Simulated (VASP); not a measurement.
## La2O3: which input changes matter

Aim: change the input of a sound run on La2O3 piece by piece and see what each change does. All runs use LDA. The start is a computed cell from the Materials Project.

Calculated with VASP 6.6.1; LDA; plane waves and PAW (La, O).

## Step 1: The structure

The structure is trigonal, space group P-3m1 (No. 164). Conventional cell: a = 3.931 Å, b = 3.931 Å, c = 6.112 Å, α = 90.00°, β = 90.00°, γ = 120.00°. Nearest to La lie 7 O at 2.36 to 2.72 Å. Nearest to O lie 4 La at 2.36 to 2.44 Å. Nearest to O lie 6 La at 2.72 Å. Farther neighbours and most contacts between anions are not listed.

As a file:

```cif
data_structure
_symmetry_space_group_name_H-M 'P 1'
_symmetry_Int_Tables_number 1
_cell_length_a 3.9308
_cell_length_b 3.9308
_cell_length_c 6.1120
_cell_angle_alpha 90.000
_cell_angle_beta 90.000
_cell_angle_gamma 120.000
_cell_volume 81.78
loop_
_atom_site_label
_atom_site_type_symbol
_atom_site_fract_x
_atom_site_fract_y
_atom_site_fract_z
_atom_site_occupancy
La1 La 0.66667 0.33333 0.75376 1
La2 La 0.33333 0.66667 0.24624 1
O3 O 0.66667 0.33333 0.35411 1
O4 O 0.33333 0.66667 0.64589 1
O5 O 0.00000 0.00000 0.00000 1
```

## Step 2: Reference run

A single point gives energy, forces and stress at these settings. LDA, the lowest rung, knows the local density alone.

INCAR

```
SYSTEM = La2O3
PREC = Accurate
ENCUT = 520
EDIFF = 1E-06
NELM = 100
ISMEAR = -1
SIGMA = 0.05
LREAL = .FALSE.
ALGO = Normal
GGA = CA
NBANDS = 26
LASPH = .TRUE.
LORBIT = 11
LWAVE = .FALSE.
LCHARG = .FALSE.
KPAR = 4
ISIF = 2
```

POSCAR

```
La2O3
1.0
    3.9307778780      0.0000000000      0.0000000000
   -1.9653889390      3.4041534990      0.0000000000
    0.0000000000      0.0000000000      6.1119535200
La O
2 3
Direct
    0.6666666700      0.3333333300      0.7537643200
    0.3333333300      0.6666666700      0.2462356800
    0.6666666700      0.3333333300      0.3541093500
    0.3333333300      0.6666666700      0.6458906500
    0.0000000000      0.0000000000      0.0000000000
```

KPOINTS

```
Automatic mesh
0
Gamma
7 7 4
0 0 0
```

PAW data sets: La and O (LDA family, release 64).

The run is started by

```sh
> mpirun -np 4 vasp_std
```

The program printed:

```text
[banner, memory and clock lines left out]
running    4 mpi-ranks, on    1 nodes
 distrk:  each k-point on    1 cores,    4 groups
 distr:  one band on    1 cores,    1 groups

 POSCAR found type information on POSCAR LaO
 POSCAR found :  2 types and       5 ions
 LDA part: xc-table for (Slater(with rela. corr.)+CA(PZ))
 , standard interpolation
 POSCAR, INCAR and KPOINTS ok, starting setup
 FFT: planning ... GRIDC
 FFT: planning ... GRID_SOFT
 FFT: planning ... GRID
 WAVECAR not read
 entering main loop
       N       E                     dE             d eps       ncg     rms          rms(c)
DAV:   1     0.465743191912E+03    0.46574E+03   -0.15576E+04  1496   0.235E+03
DAV:   2     0.794166734377E+02   -0.38633E+03   -0.37582E+03  2072   0.380E+02
DAV:   3    -0.345215451975E+02   -0.11394E+03   -0.11107E+03  2454   0.201E+02
DAV:   4    -0.504128681282E+02   -0.15891E+02   -0.15866E+02  2472   0.809E+01
DAV:   5    -0.514442081412E+02   -0.10313E+01   -0.10307E+01  2456   0.239E+01    0.145E+01
DAV:   6    -0.460934697123E+02    0.53507E+01   -0.50269E+01  2328   0.407E+01    0.764E+00
DAV:   7    -0.459198586380E+02    0.17361E+00   -0.59816E+00  2840   0.231E+01    0.336E+00
DAV:   8    -0.458380331156E+02    0.81826E-01   -0.57063E-01  2488   0.590E+00    0.123E+00
DAV:   9    -0.458188226334E+02    0.19210E-01   -0.78668E-02  2536   0.225E+00    0.371E-01
DAV:  10    -0.458197381493E+02   -0.91552E-03   -0.30473E-02  2536   0.114E+00    0.193E-01
DAV:  11    -0.458198577851E+02   -0.11964E-03   -0.83751E-03  2536   0.670E-01    0.116E-01
DAV:  12    -0.458197726595E+02    0.85126E-04   -0.23213E-03  2592   0.310E-01    0.365E-02
DAV:  13    -0.458197911016E+02   -0.18442E-04   -0.69913E-04  2456   0.172E-01    0.325E-02
DAV:  14    -0.458197718882E+02    0.19213E-04   -0.17570E-04  2616   0.107E-01    0.388E-03
DAV:  15    -0.458197728627E+02   -0.97443E-06   -0.11134E-05  2144   0.257E-02    0.299E-03
DAV:  16    -0.458197728381E+02    0.24588E-07   -0.76107E-07  1496   0.112E-02
   1 F= -.45819773E+02 E0= -.45819773E+02  d E =-.127318E-10
```

Wall time 15 s (4 MPI ranks of AMD EPYC 9R45, shared host); peak memory 0.78 GiB; 59 s of CPU time.

Lines that name or quote the potential files are left out of all logs, and their timing lines are given in words.

Parts of OUTCAR (step 2):

```text
ion  position               nearest neighbor table
   1  0.667  0.333  0.754-   4 2.36   4 2.36   4 2.36   3 2.44   5 2.72   5 2.72   5 2.72
   2  0.333  0.667  0.246-   3 2.36   3 2.36   3 2.36   4 2.44   5 2.72   5 2.72   5 2.72
   3  0.667  0.333  0.354-   2 2.36   2 2.36   2 2.36   1 2.44
   4  0.333  0.667  0.646-   1 2.36   1 2.36   1 2.36   2 2.44
   5  0.000  0.000  0.000-   1 2.72   2 2.72   1 2.72   2 2.72   1 2.72   2 2.72

  LATTYP: Found a hexagonal cell.
 ALAT       =     3.9307778780
 C/A-ratio  =     1.5548966921

 Subroutine GETGRP returns: Found 12 space group operations
 (whereof 12 operations were pure point group operations)

The static configuration has the point symmetry D_3d.

 Found     28 irreducible k-points:

   k-points           NKPTS =     28   k-points in BZ     NKDIM =     28   number of bands    NBANDS=     26

   dimension x,y,z NGX =    30 NGY =   30 NGZ =   48
   dimension x,y,z NGXF=    60 NGYF=   60 NGZF=   96

   ENCUT  =  520.0 eV  38.22 Ry    6.18 a.u.   7.31  7.31 11.36*2*pi/ulx,y,z

   NELECT =      40.0000    total number of electrons

 k-points in reciprocal lattice and weights: Automatic mesh
   0.00000000  0.00000000  0.00000000       0.005
   0.14285714  0.00000000  0.00000000       0.031
   0.28571429  0.00000000  0.00000000       0.031
   0.42857143  0.00000000  0.00000000       0.031
   0.14285714  0.14285714  0.00000000       0.031
   0.28571429  0.14285714  0.00000000       0.061
   0.42857143  0.14285714  0.00000000       0.031
   0.28571429  0.28571429  0.00000000       0.031
   0.00000000  0.00000000  0.25000000       0.010
[...]
0.42857143  0.14285714  0.50000000       0.031
   0.28571429  0.28571429  0.50000000       0.031

 average (electrostatic) potential at core
       1 -95.1425       2 -95.1425       3 -68.2548       4 -68.2548       5 -67.7831

 E-fermi :   6.8440

 k-point     1 :       0.0000    0.0000    0.0000
  band No.  band energies     occupation
    ...
     16       3.5755      2.00000
     17       3.9570      2.00000
     18       5.2628      2.00000
     19       5.2628      2.00000
     20       5.5337      2.00000
     21       9.7841      0.00000
     22      10.1509      0.00000
     23      10.1509      0.00000
     24      10.6932      0.00000
     25      10.8940      0.00000
    ...

 k-point     2 :       0.1429    0.0000    0.0000
  band No.  band energies     occupation
    ...
     16       3.6555      2.00000
     17       4.4430      2.00000
     18       4.9770      2.00000
     19       5.2507      2.00000
     20       5.4648      2.00000
     21       9.9229      0.00000
     22      10.1614      0.00000
     23      10.2870      0.00000
     24      10.7409      0.00000
     25      10.8455      0.00000
    ...

 k-point     3 :       0.2857    0.0000    0.0000
  band No.  band energies     occupation
    ...
     16       4.1940      2.00000
     17       4.6371      2.00000
     18       4.7947      2.00000
     19       5.2909      2.00000
     20       5.4071      2.00000
     21       9.6602      0.00000
     22      10.2245      0.00000
     23      10.5514      0.00000
     24      10.7649      0.00000
     25      10.8056      0.00000
    ...

  Total       -3.3413426     -3.3413426     -3.0513599      0.0000000     -0.0000000      0.0000000
  in kB      -65.4581765    -65.4581765    -59.7773065      0.0000000     -0.0000000      0.0000000
  external PRESSURE =     -63.5645532 kB  Pullay stress =       0.0000000 kB

  energy-cutoff  :      520.00
  volume of cell :       81.78
      direct lattice vectors                 reciprocal lattice vectors
     3.930777878  0.000000000  0.000000000     0.254402571  0.146879393  0.000000000
    -1.965388939  3.404153499  0.000000000     0.000000000  0.293758786  0.000000000
     0.000000000  0.000000000  6.111953520     0.000000000  0.000000000  0.163613810

 POSITION                                       TOTAL-FORCE (eV/Angst)
 -----------------------------------------------------------------------------------
      1.96539      1.13472      4.60697         0.000000      0.000000     -0.158760
     -0.00000      2.26944      1.50498        -0.000000      0.000000      0.158760
      1.96539      1.13472      2.16430         0.000000     -0.000000      0.015019
     -0.00000      2.26944      3.94765        -0.000000      0.000000     -0.015019
      0.00000      0.00000      0.00000        -0.000000      0.000000      0.000000
 -----------------------------------------------------------------------------------
    total drift:                               -0.000000      0.000000     -0.000000

  FREE ENERGIE OF THE ION-ELECTRON SYSTEM (eV)
  ---------------------------------------------------
  free  energy   TOTEN  =       -45.8197728381 eV

  energy  without entropy=      -45.8197728381  energy(sigma->0) =      -45.81977284

 total charge
# of ion       s       p       d       f       tot
--------------------------------------------------
    1        2.035   5.684   0.649   0.251   8.619
    2        2.035   5.684   0.649   0.251   8.619
    3        1.559   3.442   0.000   0.000   5.001
    4        1.559   3.442   0.000   0.000   5.001
    5        1.545   3.357   0.000   0.000   4.902
--------------------------------------------------
tot          8.733  21.609   1.298   0.502  32.142

[... 3 further parts left out ...]
```

The gap is read on the k-mesh alone, so it is an upper bound where the band edges lie off the mesh. At this level the cell is under a tension of 6.4 GPa, so at these settings it is away from equilibrium.

This step gave:

| Quantity | Value |
| --- | --- |
| SCF cycles | 16 |
| electrons | 40 |
| bands | 26 |
| irreducible k-points | 28 |
| symmetry operations | 12 |
| free energy (TOTEN) | -45.82 eV |
| Fermi energy | 6.844 eV |
| pressure | -6.356 GPa |
| metallic | no |
| valence top at k | 0.4286, 0, 0.5 |
| conduction bottom at k | 0.4286, 0, 0 |
| least direct gap at k | 0.2857, 0.2857, 0 |
| gap on the k-mesh | 3.793 eV |
| least direct gap on the k-mesh | 3.953 eV |

Force by atom:

| atom | x (eV/Å) | y (eV/Å) | z (eV/Å) | size |
| --- | --- | --- | --- | --- |
| La1 | 0.000 | 0.000 | -0.159 | 0.159 |
| La2 | 0.000 | 0.000 | 0.159 | 0.159 |
| O3 | 0.000 | 0.000 | 0.015 | 0.015 |
| O4 | 0.000 | 0.000 | -0.015 | 0.015 |
| O5 | 0.000 | 0.000 | 0.000 | 0.000 |

The pressure is -6.36 GPa and the largest force 0.159 eV/Å, so the cell is not at a minimum at these settings.

## Step 3: Self-consistent run (LDA), changed input

A single point gives energy, forces and stress at these settings. Some settings are moved from the usual, to see what they do.

Changes to INCAR since step 2:

```diff
@@ -10,3 +10,3 @@
 GGA = CA
-NBANDS = 26
+NBANDS = 24
 LASPH = .TRUE.
@@ -17 +17,2 @@
 ISIF = 2
+NELECT = 39.9
```

POSCAR is that of step 2.

KPOINTS is that of step 2.

The run is started by

```sh
> mpirun -np 4 vasp_std
```

The program printed:

```text
[... set-up lines as in an earlier step ...]
 entering main loop
       N       E                     dE             d eps       ncg     rms          rms(c)
DAV:   1     0.457455504877E+03    0.45746E+03   -0.15267E+04  1360   0.248E+03
DAV:   2     0.859270332035E+02   -0.37153E+03   -0.36623E+03  1984   0.404E+02
DAV:   3    -0.333791964782E+02   -0.11931E+03   -0.11726E+03  2488   0.216E+02
DAV:   4    -0.507989840821E+02   -0.17420E+02   -0.17387E+02  2368   0.894E+01
DAV:   5    -0.518084898457E+02   -0.10095E+01   -0.10064E+01  2520   0.258E+01BRMIX: very serious problems
 the old and the new charge density differ
 old charge density:    40.00000 new   39.90000
BRMIX: very serious problems
 the old and the new charge density differ
 old charge density:    40.00000 new   39.90000
BRMIX: very serious problems
 the old and the new charge density differ
 old charge density:    40.00000 new   39.90000
BRMIX: very serious problems
 the old and the new charge density differ
 old charge density:    40.00000 new   39.90000
    0.142E+01
DAV:   6    -0.466494175427E+02    0.51591E+01   -0.48186E+01  2056   0.425E+01    0.737E+00
DAV:   7    -0.464888573818E+02    0.16056E+00   -0.52713E+00  2584   0.240E+01    0.334E+00
DAV:   8    -0.464231403502E+02    0.65717E-01   -0.71093E-01  2312   0.661E+00    0.142E+00
DAV:   9    -0.463909104314E+02    0.32230E-01   -0.12665E-01  2392   0.288E+00    0.506E-01
DAV:  10    -0.463905148093E+02    0.39562E-03   -0.49392E-02  2120   0.155E+00    0.197E-01
DAV:  11    -0.463909261579E+02   -0.41135E-03   -0.71440E-03  2608   0.763E-01    0.126E-01
DAV:  12    -0.463908838763E+02    0.42282E-04   -0.14775E-03  2352   0.295E-01    0.186E-02
DAV:  13    -0.463909002202E+02   -0.16344E-04   -0.18874E-04  2352   0.113E-01    0.157E-02
DAV:  14    -0.463909006881E+02   -0.46791E-06   -0.18983E-05  2456   0.499E-02    0.818E-03
DAV:  15    -0.463908996185E+02    0.10696E-05   -0.34202E-06  1664   0.159E-02    0.405E-03
DAV:  16    -0.463908994727E+02    0.14587E-06   -0.11724E-06  1328   0.141E-02
   1 F= -.46390899E+02 E0= -.46383054E+02  d E =-.156917E-01
```

Wall time 15 s (4 MPI ranks); peak memory 0.77 GiB.

OUTCAR, selected parts (step 3):

```text
NELECT = 39.9

 ion  position               nearest neighbor table
   1  0.667  0.333  0.754-   4 2.36   4 2.36   4 2.36   3 2.44   5 2.72   5 2.72   5 2.72
   2  0.333  0.667  0.246-   3 2.36   3 2.36   3 2.36   4 2.44   5 2.72   5 2.72   5 2.72
   3  0.667  0.333  0.354-   2 2.36   2 2.36   2 2.36   1 2.44
   4  0.333  0.667  0.646-   1 2.36   1 2.36   1 2.36   2 2.44
   5  0.000  0.000  0.000-   1 2.72   2 2.72   1 2.72   2 2.72   1 2.72   2 2.72

The static configuration has the point symmetry D_3d.

 Found     28 irreducible k-points:

   k-points           NKPTS =     28   k-points in BZ     NKDIM =     28   number of bands    NBANDS=     24

 E-fermi :   5.6328

 k-point     1 :       0.0000    0.0000    0.0000
  band No.  band energies     occupation
    ...
     16       3.5623      2.00000
     17       3.9245      2.00000
     18       5.2071      1.99960
     19       5.2071      1.99960
     20       5.4956      1.87916
     21       9.8100      0.00000
     22      10.1570      0.00000
     23      10.1570      0.00000
     24      10.7120      0.00000

 k-point     2 :       0.1429    0.0000    0.0000
  band No.  band energies     occupation
    ...
     16       3.6418      2.00000
     17       4.4186      2.00000
     18       4.9241      2.00000
     19       5.1980      1.99967
     20       5.4231      1.97026
     21       9.9404      0.00000
     22      10.1665      0.00000
     23      10.2908      0.00000
     24      10.7829      0.00000

  Total       -4.3071347     -4.3071347     -4.1431542     -0.0000000      0.0000000     -0.0000000
  in kB      -84.3784137    -84.3784137    -81.1659738     -0.0000000      0.0000000     -0.0000000
  external PRESSURE =     -83.3076004 kB  Pullay stress =       0.0000000 kB

 POSITION                                       TOTAL-FORCE (eV/Angst)
 -----------------------------------------------------------------------------------
      1.96539      1.13472      4.60697         0.000000     -0.000000     -0.201415
     -0.00000      2.26944      1.50498        -0.000000      0.000000      0.201415
      1.96539      1.13472      2.16430         0.000000      0.000000      0.010570
     -0.00000      2.26944      3.94765        -0.000000     -0.000000     -0.010570
      0.00000      0.00000      0.00000         0.000000      0.000000      0.000000
 -----------------------------------------------------------------------------------
    total drift:                               -0.000000      0.000000     -0.000000

  FREE ENERGIE OF THE ION-ELECTRON SYSTEM (eV)
  ---------------------------------------------------
  free  energy   TOTEN  =       -46.3908994727 eV

  energy  without entropy=      -46.3752077667  energy(sigma->0) =      -46.38305362

 total charge
# of ion       s       p       d       f       tot
--------------------------------------------------
    1        2.034   5.681   0.643   0.247   8.605
    2        2.034   5.681   0.643   0.247   8.605
    3        1.560   3.435   0.000   0.000   4.995
    4        1.560   3.435   0.000   0.000   4.995
    5        1.547   3.347   0.000   0.000   4.894
--------------------------------------------------
tot          8.734  21.579   1.286   0.494  32.093

[... 6 parts as in an earlier step ...]

[... 5 further parts left out ...]
```

The run converged; its settings lie outside those of the reference runs, so its numbers are set aside.

Settings moved from the usual: NBANDS = 24 and NELECT = 39.9.

NELECT differs from the neutral count, so the cell is charged against a uniform background: another system, not a numerical setting.

## Step 4: A single point (LDA), changed input

This step: LDA, DFT+U; plane waves and PAW (La, O) (VASP 6.6.1).

This run is made with a changed input; what comes of it follows.

INCAR

```
SYSTEM = La2O3
PREC = Accurate
ENCUT = 520
EDIFF = 1E-06
NELM = 98
ISMEAR = -1
SIGMA = 0.05
LREAL = .FALSE.
ALGO = Normal
GGA = CA
NBANDS = 26
LASPH = .TRUE.
LORBIT = 11
LWAVE = .FALSE.
LCHARG = .FALSE.
KPAR = 4
ISIF = 2
LDAU = .TRUE.
LDAUTYPE = 2
LDAUL = 2 2 2 2 2
LDAUU = 4
```

POSCAR is that of step 3.

KPOINTS is that of step 3.

The run is started by

```sh
> mpirun -np 4 vasp_std
```

The program printed:

```text
[banner, memory and clock lines left out]
running    4 mpi-ranks, on    1 nodes
[...]
|                                                                             |
|     EEEEEEE  RRRRRR   RRRRRR   OOOOOOO  RRRRRR      ###     ###     ###     |
|     E        R     R  R     R  O     O  R     R     ###     ###     ###     |
|     E        R     R  R     R  O     O  R     R     ###     ###     ###     |
|     EEEEE    RRRRRR   RRRRRR   O     O  RRRRRR       #       #       #      |
|     E        R   R    R   R    O     O  R   R                               |
|     E        R    R   R    R   O     O  R    R      ###     ###     ###     |
|     EEEEEEE  R     R  R     R  OOOOOOO  R     R     ###     ###     ###     |
|                                                                             |
|     Error reading item LDAUU from file INCAR.                               |
|     Error code was IERR= 5 ... .                                            |
|                                                                             |
|       ---->  I REFUSE TO CONTINUE WITH THIS SICK JOB ... BYE!!! <----       |
|                                                                             |

1
1
1
1
```

Run time: 4.6 s. Hardware: 4 MPI ranks.

The input was rejected at the start.

VASP's message: “Error reading item LDAUU from file INCAR. Error code was IERR= 5 ... .”. No number of this run is used.

The fault in the input: wrong count of Hubbard values (LDAU = true, LDAUTYPE = 2, LDAUL = "2 2 2 2 2" and LDAUU = "4"). LDAUL, LDAUU and LDAUJ need one entry a species.

[end of part 1 of 3]

[Lines on the potential files, build, host, timing and source positions are cut from VASP's logs without a mark.]

[Logs are printed without paths, hosts, clocks, repeated set-up lines and the standing remarks that a program may print on its own settings, such as how far it seeks lower states.]

[Hosts, paths, dates, database ids (printed as entryN), source tags and the programs' standing remarks are cut or masked in the printed files.]

[A measured line is paired with the nearest computed mode of its activity, which favours agreement.]

[In band tables of VASP the shares of atoms and orbitals are scaled to a sum of 1 inside the atoms' spheres.]
